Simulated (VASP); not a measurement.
Data:

```
CELL_PARAMETERS angstrom
      1.99982    -3.50373     0.00000
      1.99982     3.50373     0.00000
      0.00000     0.00000     4.02094
ATOMIC_POSITIONS crystal
  Ga 0.15296 0.84704 0.92083
  Ga 0.34704 0.65296 0.42083
  Ga 0.65296 0.34704 0.57917
  Ga 0.84704 0.15296 0.07917
```

Level of theory: PBE GGA, VASP's PBE PAW potentials (set 64) (plane waves; VASP). Settings: 500 eV cut-off, 9×9×8 Γ-centred mesh, first-order Methfessel-Paxton smearing of 0.10 eV, potentials Ga_d.

Problem. The ions, cell shape and volume at an external pressure of 45.0 GPa are relaxed. Which structure does the run end with?

Solution. 
```
CELL_PARAMETERS angstrom
      1.99042    -3.50460     0.00000
      1.99042     3.50460     0.00000
      0.00000     0.00000     4.04407
ATOMIC_POSITIONS crystal
  Ga 0.15334 0.84666 0.92150
  Ga 0.34666 0.65334 0.42150
  Ga 0.65334 0.34666 0.57850
  Ga 0.84666 0.15334 0.07850
```
Space group Cmce (64), at a tolerance of 0.03 Å.

Problem. How do energy and volume change from the first to the last step?

Solution. The energy (σ→0) changes by -5.6 meV/atom and the volume by +0.1 %, in 7 ionic steps.

The element is Ga, held in the alpha structure of ambient pressure. Real gallium turns into other phases at far lower pressures than this, so the cell is hypothetical here. This run relaxes it under an external pressure of 45 GPa. Symmetry was kept, so distortions that lower it aren't found.
